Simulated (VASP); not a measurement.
Hf (space group Im-3m): the measured cell of entry 1522789 of the Crystallography Open Database is

```cif
data_Hf
_chemical_formula_sum 'Hf1'
_space_group_name_H-M_alt 'P 1'
_space_group_IT_number 1
_cell_length_a 3.12635
_cell_length_b 3.12635
_cell_length_c 3.12635
_cell_angle_alpha 109.471
_cell_angle_beta 109.471
_cell_angle_gamma 109.471
loop_
_space_group_symop_operation_xyz
  'x, y, z'
loop_
_atom_site_label
_atom_site_type_symbol
_atom_site_fract_x
_atom_site_fract_y
_atom_site_fract_z
_atom_site_occupancy
Hf1 Hf 0.00000 0.00000 0.00000 1
```

The numbers are results of r2SCAN+rVV10, VASP's PBE PAW potentials (set 64) (plane waves; VASP), not measurements. Settings: 400 eV cut-off, 16×16×16 Γ-centred mesh, tetrahedra with Blöchl corrections, potentials Hf_pv.

The calculation is for a static lattice at zero pressure; the measurement, whose temperature isn't given here, holds thermal and zero-point expansion. The entry's conditions were not checked, so it may have been measured under pressure.

How far does the relaxed conventional cell lie from the measured one?

```csv
,measured,computed,difference
a (Å),3.610,3.526,-2.3 %
V (Å³/atom),23.52,21.92,-6.8 %
```

The structure comes from a measured Hf entry (Im-3m) of the Crystallography Open Database, whose conditions weren't checked. It was relaxed first, which changed the volume by -7 %. Symmetry was kept, so distortions that lower it aren't found.
